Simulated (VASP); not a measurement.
# Si4Ru (P4/mmm) in VASP: notebook

The runs below take Si4Ru through single point, relaxation of cell and atoms, with PBE.

All numbers are computed with VASP 6.6.1; they aren't measurements. Logs are shortened: lines on timing, memory, paths and dates and some standing lists are left out, and cuts for length are marked.

### 1 The cell of the first run

It takes space group P4/mmm (No. 123, tetragonal). Conventional cell: a = 5.386 Å, b = 5.386 Å, c = 2.855 Å, α = 90.00°, β = 90.00°, γ = 90.00°. Si (site symmetry m2m) has 6 Si at 2.45 to 2.94 Å and 2 Ru at 2.52 Å within 3.2 Å. Ru (site symmetry 4/mmm) has 8 Si at 2.52 Å and 2 Ru at 2.85 Å within 3.3 Å.

### 2 Single point, PBE (16.56 Å³/atom)

File INCAR:

```
  ALGO = Normal
  EDIFF = 1E-6
  ENCUT = 500
  GGA = PE
  GGA_COMPAT = False
  ISIF = 2
  ISMEAR = 0
  LASPH = True
  LCHARG = True
  LELF = True
  LREAL = False
  LVHAR = True
  LWAVE = False
  NBANDS = 23
  NELM = 120
  PREC = Accurate
  SIGMA = 0.1
```

File KPOINTS:

```
k-points
0
Gamma
  6 6 12
```

File POSCAR:

```
Si4Ru
1.0
    5.3860689260      0.0000000000      0.0000000000
    0.0000000000      5.3860689260      0.0000000000
    0.0000000000      0.0000000000      2.8548679435
Si Ru
4 1
Direct
    0.2728283974      0.7271716026      0.5000000000
    0.7271716026      0.2728283974      0.5000000000
    0.2728283974      0.2728283974      0.5000000000
    0.7271716026      0.7271716026      0.5000000000
    0.0000000000      0.0000000000      0.0000000000
```

Potentials or basis: VASP PAW PBE potentials, release 64 (Si, Ru_pv).

Run with:

```bash
cat potpaw_PBE.64/Si/POTCAR potpaw_PBE.64/Ru_pv/POTCAR > POTCAR
mpirun -np 1 vasp_std > vasp.out
```

OUTCAR:

```text
EDIFF = 1E-6
   ENCUT = 500
   GGA = PE
   ISIF = 2
   ISMEAR = 0
   LASPH = True
   LREAL = False
   NELM = 120
   PREC = Accurate

 ion  position               nearest neighbor table
   1  0.273  0.727  0.500-   3 2.45   4 2.45   5 2.52   5 2.52   3 2.94   4 2.94
   2  0.727  0.273  0.500-   3 2.45   4 2.45   5 2.52   5 2.52   3 2.94   4 2.94
   3  0.273  0.273  0.500-   1 2.45   2 2.45   5 2.52   5 2.52   1 2.94   2 2.94
   4  0.727  0.727  0.500-   1 2.45   2 2.45   5 2.52   5 2.52   1 2.94   2 2.94
   5  0.000  0.000  0.000-   1 2.52   2 2.52   3 2.52   4 2.52   1 2.52   2 2.52   3 2.52   4 2.52

  LATTYP: Found a simple tetragonal cell.
 ALAT       =     5.3860689260
 C/A-ratio  =     0.5300466783

  Lattice vectors:

 A1 = (   5.3860689260,   0.0000000000,   0.0000000000)
 A2 = (   0.0000000000,   5.3860689260,   0.0000000000)
 A3 = (   0.0000000000,   0.0000000000,   2.8548679435)

Analysis of symmetry for initial positions (statically):
=====================================================================
 Subroutine PRICEL returns:
 Original cell was already a primitive cell.

 Routine SETGRP: Setting up the symmetry group for a
 simple tetragonal supercell.

 Subroutine GETGRP returns: Found 16 space group operations
 (whereof 16 operations were pure point group operations)
 out of a pool of 16 trial point group operations.

The static configuration has the point symmetry D_4h.

Analysis of symmetry for dynamics (positions and initial velocities):
=====================================================================
 Subroutine PRICEL returns:
 Original cell was already a primitive cell.

 Routine SETGRP: Setting up the symmetry group for a
 simple tetragonal supercell.

 Subroutine GETGRP returns: Found 16 space group operations
 (whereof 16 operations were pure point group operations)
 out of a pool of 16 trial point group operations.

The dynamic configuration has the point symmetry D_4h.

 Subroutine INISYM returns: Found 16 space group operations
 (whereof 16 operations are pure point group operations),
 and found     1 'primitive' translations

----------------------------------------------------------------------------------------

                                     Primitive cell

  volume of cell :      82.8190

  direct lattice vectors                    reciprocal lattice vectors
     5.386068926  0.000000000  0.000000000     0.185664167  0.000000000  0.000000000
     0.000000000  5.386068926  0.000000000     0.000000000  0.185664167  0.000000000
     0.000000000  0.000000000  2.854867943     0.000000000  0.000000000  0.350278899

  length of vectors
     5.386068926  5.386068926  2.854867943     0.185664167  0.185664167  0.350278899

  position of ions in fractional coordinates (direct lattice)
     0.272828397  0.727171603  0.500000000
     0.727171603  0.272828397  0.500000000
     0.272828397  0.272828397  0.500000000
     0.727171603  0.727171603  0.500000000
     0.000000000  0.000000000  0.000000000

  ion indices of the primitive-cell ions
   primitive index   ion index
                 1           1
                 2           2
                 3           3
                 4           4
                 5           5

----------------------------------------------------------------------------------------

 KPOINTS: k-points

Automatic generation of k-mesh.
 Grid dimensions read from file:
 generate k-points for:    6    6   12

 Generating k-lattice:

  Cartesian coordinates                     Fractional coordinates (reciprocal lattice)
     0.030944028  0.000000000  0.000000000     0.166666667  0.000000000  0.000000000
     0.000000000  0.030944028  0.000000000     0.000000000  0.166666667  0.000000000
     0.000000000  0.000000000  0.029189908     0.000000000  0.000000000  0.083333333

  Length of vectors
     0.030944028  0.030944028  0.029189908

  Shift w.r.t. Gamma in fractional coordinates (k-lattice)
     0.000000000  0.000000000  0.000000000

 Subroutine IBZKPT returns following result:
 ===========================================

 Found     70 irreducible k-points:

 Following reciprocal coordinates:
            Coordinates               Weight
  0.000000  0.000000  0.000000      1.000000
  0.166667  0.000000  0.000000      4.000000
  0.333333  0.000000  0.000000      4.000000
  0.500000  0.000000  0.000000      2.000000
  0.166667  0.166667  0.000000      4.000000
  0.333333  0.166667  0.000000      8.000000
[... 16 lines left out ...]
  0.333333  0.000000  0.166667      8.000000
  0.500000  0.000000  0.166667      4.000000
 [... further k-points ...]
   k-points           NKPTS =     70   k-points in BZ     NKDIM =     70   number of bands    NBANDS=     23
   number of dos      NEDOS =    301   number of ions     NIONS =      5
   total plane-waves  NPLWV =  38400
   dimension x,y,z NGX =    40 NGY =   40 NGZ =   24
   dimension x,y,z NGXF=    80 NGYF=   80 NGZF=   48
   ions per type =               4   1
   NGX,Y,Z   is equivalent  to a cutoff of  12.35, 12.35, 13.98 a.u.
   NGXF,Y,Z  is equivalent  to a cutoff of  24.69, 24.69, 27.95 a.u.
 SYSTEM =  unknown system
   PREC   = accura    normal or accurate (medium, high low for compatibility)
   ISTART =      0    job   : 0-new  1-cont  2-samecut
   ICHARG =      2    charge: 1-file 2-atom 10-const
   ISPIN  =      1    spin polarized calculation?
   LNONCOLLINEAR =      F non collinear calculations
   LSORBIT =      F    spin-orbit coupling
   LASPH  =      T    aspherical Exc in radial PAW
   ENCUT  =  500.0 eV  36.75 Ry    6.06 a.u.   9.82  9.82  5.21*2*pi/ulx,y,z
   NELM   =    120;   NELMIN=  2; NELMDL= -5     # of ELM steps
   EDIFF  = 0.1E-05   stopping-criterion for ELM
   LREAL  =      F    real-space projection
   EDIFFG = 0.1E-04   stopping-criterion for IOM
   NSW    =      0    number of steps for IOM
   IBRION =     -1    ionic relax: 0-MD 1-quasi-New 2-CG
   NFREE  =      0    steps in history (QN), initial steepest desc. (CG)
   ISIF   =      2    stress and relaxation
   ISYM   =      2    0-nonsym 1-usesym 2-fastsym
   POTIM  = 0.5000    time-step for ionic-motion
   TEBEG  =    0.0;   TEEND  =   0.0 temperature during run
   PSTRESS=    0.0 pullay stress
   NELECT =      30.0000    total number of electrons
   NUPDOWN=      -1.0000    fix difference up-down
   EMIN   =  10.00;   EMAX   =-10.00  energy-range for DOS
   EFERMI =   0.00;   METHOD = LEGACY
   ISMEAR =     0;   SIGMA  =   0.10  broadening in eV -4-tet -1-fermi 0-gaus
   EFERMI_NEDOS =   21; number of points for ismear=-14 and -15
   IALGO  =     38    algorithm
   IMIX   =      4    mixing-type and parameters
     AMIX     =   0.40;   BMIX     =  1.00
     AMIX_MAG =   1.60;   BMIX_MAG =  1.00
  volume/ion in A,a.u.               =      16.56       111.78
  Fermi-wavevector in a.u.,A,eV,Ry     =   1.167003  2.205316 18.529720  1.361896
  Thomas-Fermi vector in A             =   2.303509
   LORBIT       =      0    0 simple, 1 ext, 2 COOP (PROOUT), +10 PAW based schemes
   GGA     = PE    functional components
   LHFCALC =     F    Hartree Fock is set to
   AEXX    =    0.0000 exact exchange contribution
   IVDW    =     0    specifies the selected vdW correction
   LEPSILON=     F    determine dielectric tensor
   LRPA    =     F    only Hartree local field effects (RPA)
 non-spin polarized calculation
 Gauss-broadening in eV      SIGMA  =   0.10
  energy-cutoff  :      500.00
  volume of cell :       82.82
 maximum number of plane-waves:      2120
 NGX is ok and might be reduce to    40
   NGX = 19   NGY = 19   NGZ = 11

 number of electron      30.0000006 magnetization

 Free energy of the ion-electron system (eV)
  ---------------------------------------------------
  ext. energy  EPLUGINS =         0.00000000
  ---------------------------------------------------
  free energy    TOTEN  =       -31.81432354 eV

  energy without entropy =      -31.80645076  energy(sigma->0) =      -31.81038715

 E-fermi :   8.2124     XC(G=0): -10.8840

 val. band max:        8.1946576061   @ k =   0.0000   0.0000   0.5000
 cond. band min:       8.2209155715   @ k =   0.5000   0.3333   0.3333
 fundamental gap:      0.0262579654
 Fermi energy:         8.2123658994

 k-point     1 :       0.0000    0.0000    0.0000
  band No.  band energies     occupation
      1     -34.3942      2.00000
      2     -34.3231      2.00000
      3     -34.3231      2.00000
      4      -3.8811      2.00000
      5       0.2103      2.00000
      6       0.2103      2.00000
[... 15 lines left out ...]
     22      16.1905      0.00000
     23      16.1905      0.00000

 k-point     2 :       0.1667    0.0000    0.0000
  band No.  band energies     occupation
      1     -34.3942      2.00000
      2     -34.3231      2.00000
      3     -34.3231      2.00000
      4      -3.7433      2.00000
      5      -0.5876      2.00000
      6       0.2572      2.00000
[... 15 lines left out ...]
     22      15.6197      0.00000
     23      15.6663      0.00000

 k-point     3 :       0.3333    0.0000    0.0000
  band No.  band energies     occupation
      1     -34.3942      2.00000
      2     -34.3232      2.00000
      3     -34.3231      2.00000
      4      -3.3391      2.00000
      5      -1.6721      2.00000
      6       0.3655      2.00000
[... 15 lines left out ...]
     22      15.1313      0.00000
     23      15.1488      0.00000

 k-point     4 :       0.5000    0.0000    0.0000
  band No.  band energies     occupation
      1     -34.3942      2.00000
      2     -34.3232      2.00000
      3     -34.3231      2.00000
      4      -2.8455      2.00000
      5      -2.4069      2.00000
      6       0.4300      2.00000
[... 15 lines left out ...]
     22      15.0927      0.00000
     23      15.7619      0.00000

 k-point     5 :       0.1667    0.1667    0.0000
  band No.  band energies     occupation
      1     -34.3942      2.00000
      2     -34.3231      2.00000
      3     -34.3231      2.00000
      4      -3.6078      2.00000
      5      -0.6629      2.00000
      6      -0.2846      2.00000
[... 15 lines left out ...]
     22      15.3584      0.00000
     23      15.4811      0.00000

 k-point     6 :       0.3333    0.1667    0.0000
  band No.  band energies     occupation
      1     -34.3942      2.00000
      2     -34.3232      2.00000
      3     -34.3231      2.00000
      4      -3.2120      2.00000
      5      -1.5698      2.00000
      6      -0.1704      2.00000
[... 15 lines left out ...]
     22      14.6678      0.00000
     23      15.1882      0.00000

 k-point     7 :       0.5000    0.1667    0.0000
  band No.  band energies     occupation
      1     -34.3942      2.00000
      2     -34.3232      2.00000
      3     -34.3231      2.00000
      4      -2.7455      2.00000
      5      -2.2617      2.00000
      6       0.0194      2.00000
[... 353 lines left out ...]
     22      14.1459      0.00000
     23      14.2593      0.00000

 k-point    21 :       0.0000    0.0000    0.1667
  band No.  band energies     occupation
      1     -34.4776      2.00000
      2     -34.3136      2.00000
      3     -34.3136      2.00000
      4      -3.3981      2.00000
      5       0.5312      2.00000
      6       0.5312      2.00000
[... 15 lines left out ...]
     22      15.0306      0.00000
     23      15.0306      0.00000

 k-point    22 :       0.1667    0.0000    0.1667
  band No.  band energies     occupation
      1     -34.4776      2.00000
      2     -34.3136      2.00000
      3     -34.3136      2.00000
      4      -3.2646      2.00000
      5      -0.1839      2.00000
      6       0.5979      2.00000
[... 15 lines left out ...]
     22      14.6330      0.00000
     23      15.3157      0.00000

 k-point    23 :       0.3333    0.0000    0.1667
  band No.  band energies     occupation
      1     -34.4776      2.00000
      2     -34.3137      2.00000
      3     -34.3136      2.00000
      4      -2.8762      2.00000
      5      -1.2157      2.00000
      6       0.7658      2.00000
[... 15 lines left out ...]
     22      14.0332      0.00000
     23      15.6298      0.00000

 k-point    24 :       0.5000    0.0000    0.1667
  band No.  band energies     occupation
      1     -34.4776      2.00000
      2     -34.3137      2.00000
      3     -34.3136      2.00000
      4      -2.4339      2.00000
      5      -1.8899      2.00000
      6       0.8823      2.00000
[... 15 lines left out ...]
     22      14.9101      0.00000
     23      15.3557      0.00000

 [... further k-points ...]

------------------------ aborting loop because EDIFF is reached ----------------------------------------

  FORCE on cell =-STRESS in cart. coord.  units (eV):
  Direction    XX          YY          ZZ          XY          YZ          ZX
  --------------------------------------------------------------------------------------
  -------------------------------------------------------------------------------------
  Total       -3.9311154     -3.9311154     -3.9424269      0.0000000     -0.0000000      0.0000000
  in kB      -76.0495305    -76.0495305    -76.2683573      0.0000000     -0.0000000      0.0000000
  external PRESSURE =     -76.1224727 kB  Pullay stress =       0.0000000 kB

 VOLUME and BASIS-vectors are now :
 -----------------------------------------------------------------------------
  energy-cutoff  :      500.00
  volume of cell :       82.82
      direct lattice vectors                 reciprocal lattice vectors
     5.386068926  0.000000000  0.000000000     0.185664167  0.000000000  0.000000000
     0.000000000  5.386068926  0.000000000     0.000000000  0.185664167  0.000000000
     0.000000000  0.000000000  2.854867943     0.000000000  0.000000000  0.350278899

 POSITION                                       TOTAL-FORCE (eV/Angst)
 -----------------------------------------------------------------------------------
      1.46947      3.91660      1.42743         0.000852     -0.000852      0.000000
      3.91660      1.46947      1.42743        -0.000852      0.000852     -0.000000
      1.46947      1.46947      1.42743         0.000852      0.000852      0.000000
      3.91660      3.91660      1.42743        -0.000852     -0.000852     -0.000000
      0.00000      0.00000      0.00000         0.000000      0.000000      0.000000
 -----------------------------------------------------------------------------------
    total drift:                                0.000000     -0.000000     -0.000000

  FREE ENERGIE OF THE ION-ELECTRON SYSTEM (eV)
  ---------------------------------------------------
  free  energy   TOTEN  =       -31.8143235425 eV

  energy  without entropy=      -31.8064507645  energy(sigma->0) =      -31.81038715
```

It took 67 s on 1 thread of Intel Xeon (Emerald Rapids), shared host; peak memory 0.26 GiB.

What came out:

```
Free energy            : -31.8143 eV
Pressure               : -7.6 GPa
Band gap on the k mesh : zero (bands 15 and 16 overlap by 0.99 eV)
```

Caveat: the cell stands under tension.

### 3 Relaxation of cell and atoms, PBE

This run uses another cell than the first one, of 15.80 Å³/atom.

File INCAR:

```
PREC = Accurate
ENCUT = 500
EDIFF = 1E-7
ISMEAR = 0
SIGMA = 0.2
LREAL = F
LASPH = T
NELM = 120
ALGO = Normal
ISIF = 3
LWAVE = F
LCHARG = F
GGA = PE
IBRION = 2
NSW = 36
EDIFFG = -0.08
GGA_COMPAT = F
NELMIN = 4
```

File KPOINTS:

```
Automatic mesh
0
Gamma
  4 4 3
```

File POSCAR:

```
Si4Ru
1.0
    3.6760577700      0.0000000000      0.0000000000
    0.0000000000      3.6760577700      0.0000000000
    0.0000000000      0.0000000000      5.8472410600
Si Ru
4 1
Direct
    0.0000000000      0.0000000000      0.8251933600
    0.0000000000      0.0000000000      0.1748066400
    0.5000000000      0.5000000000      0.3453554000
    0.5000000000      0.5000000000      0.6546446000
    0.0000000000      0.0000000000      0.5000000000
```

Potentials or basis: VASP PAW PBE potentials, release 64 (Si, Ru_pv).

Run with:

```bash
cat potpaw_PBE.64/Si/POTCAR potpaw_PBE.64/Ru_pv/POTCAR > POTCAR
mpirun -np 1 vasp_std > vasp.out
```

It took 10 min on 1 thread of Intel Xeon 8481C, shared host; peak memory 0.2 GiB.

It converged, with:

| Quantity | Value |
| --- | --- |
| Free energy | -30.6450 eV |
| Relaxed volume | 14.70 Å³/atom |
| Relaxed cell | a = 3.002 Å, b = 3.002 Å, c = 8.155 Å, α = 90.00°, β = 90.00°, γ = 90.00° |
| Space group after relaxing (to 0.1 Å) | P4/mmm (No. 123) |
| Energy gained by relaxing | 1686.4 meV/atom |
| Ionic steps | 21 |
| Pressure after relaxing | 0.1 GPa |
| Largest force after relaxing | 0.080 eV/Å |
| Band gap on the k mesh | zero (bands 15 and 16 overlap by 1.95 eV) |

Forces in eV/Å, atoms in the order of the input:
```
Si   0.000  0.000 -0.023
Si   0.000  0.000  0.023
Si   0.000  0.000  0.080
Si   0.000  0.000 -0.080
Ru   0.000  0.000  0.000
```

Stress tensor (GPa, compression positive):
```
 0.17  0.00  0.00
 0.00  0.17  0.00
 0.00  0.00 -0.10
```

The path:
```
step  energy change (eV)  largest force (eV/Å)  pressure (GPa)  volume (Å³)
   1              0.0000               13.8545           45.65        79.02
   2             -0.5552                0.7167          -18.98       126.34
   3             -1.6794                1.3132          -18.80       119.77
   4             -2.5164                1.8280          -19.27       114.73
   5             -5.1792                3.8265          -17.68        97.44
   6             -5.8618                4.3618           -6.61        88.37
   7             -5.8499                4.3061           -9.77        90.10
   8             -5.8660                4.3399           -8.48        89.35
   9             -7.3725                1.9226           -5.62        81.16
  10             -7.4086                2.2755           -3.74        80.11
  11             -7.9979                1.8502            2.42        74.37
  12             -8.0238                1.8225            4.86        72.96
  13             -8.3088                0.5503           -3.29        75.49
  14             -8.3126                0.4742           -4.10        75.83
  15             -8.3665                0.3469            1.33        72.83
  16             -8.3687                0.2668            0.38        73.30
  17             -8.4012                0.0215            1.69        72.60
  18             -8.4103                0.0949            3.28        71.93
  19             -8.4302                0.1410            0.52        73.25
  20             -8.4303                0.1464            0.40        73.31
  21             -8.4321                0.0797            0.08        73.50
```

Final structure:
```
Si Ru
1.0
     3.00222    0.00000    0.00000
     0.00000    3.00222    0.00000
     0.00000    0.00000    8.15482
Si Ru
4 1
Direct
  0.00000 0.00000 0.84975
  0.00000 0.00000 0.15025
  0.50000 0.50000 0.31814
  0.50000 0.50000 0.68186
  0.00000 0.00000 0.50000
```

Levels at points of the mesh, in eV from the Fermi level:
```csv
k point,band 11,band 12,band 13,band 14,band 15,band 16,band 17,band 18,band 19
"(0.00, 0.00, 0.00)",-2.53,-1.10,-0.92,0.69,0.69,2.59,2.59,3.82,4.08
"(0.50, 0.00, 0.00)",-3.93,-2.90,-1.76,-0.31,0.11,0.66,2.25,4.06,4.48
"(0.50, 0.50, 0.00)",-4.61,-3.39,-3.18,-1.87,-1.87,-1.05,-1.05,0.39,1.28
```

Caveat: the k points lie up to 0.52 Å⁻¹ apart in the final cell, too coarse for converged energies and pressures of a metal; the highest band is partly filled, so the run has too few bands; a cell axis changed by over 15 % at a fixed basis, so the end point is rough; the relaxation stopped at a loose force limit of 0.08 eV/Å, so its end isn't a converged minimum.

The gap in the log of VASP goes by the Fermi energy; the results here count the filled bands.